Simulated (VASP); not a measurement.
Input:

```xyz
2
Lattice="0.0000 2.4677 2.4677 2.4677 0.0000 2.4677 2.4677 2.4677 0.0000" Properties=species:S:1:pos:R:3 pbc="T T T"
Eu     0.0000     0.0000     0.0000
O      2.4677     2.4677     2.4677
```

Computed with r2SCAN meta-GGA, VASP's PBE PAW potentials (set 64) (plane waves; VASP). Numerical set-up: 600 eV cut-off, 8×8×8 Γ-centred mesh, Gaussian smearing of 0.050 eV, potentials Eu_2 O.

The 4f electrons are frozen in the core of the lanthanide potential, so 4f levels, which can set the real gap, and their magnetism are missing. The cell, nearly stress-free in this set-up, is also clearly smaller than that of real EuO, so the elastic constants belong to this model and come out too stiff.

Stress in GPa, positive for a compressed cell; the cube axes lie along x, y and z, and the ions stay on their sites.

```csv
strain,σxx,σyy,σzz
none,-0.21,-0.21,-0.21
εyy = -1.0 %,0.29,2.61,0.29
"εxx = -0.5 %, εyy = -0.5 %, εzz = -0.5 %",1.73,1.73,1.73
"εxx = +1.0 %, εzz = +1.0 %",-3.18,-1.25,-3.18
εyy = +0.5 %,-0.48,-1.50,-0.48
```

Q: Fit C11 and C12 to these rows, and predict the stress for εxx = +4.0 %.

A: Least squares on Δσ_i = −C11 ε_i − C12 (ε_j + ε_k) over all components shown gives C11 = 263 GPa and C12 = 51 GPa, and so σxx, σyy, σzz = -10.73, -2.26, -2.26 GPa. The run gave -8.56, -2.15, -2.15 GPa; the difference holds the non-linear terms and numerical noise.

Left out are shears, moved atoms, failed runs and, from the fit, strains over 2.5 %.

The compound is EuO in the rock salt structure.
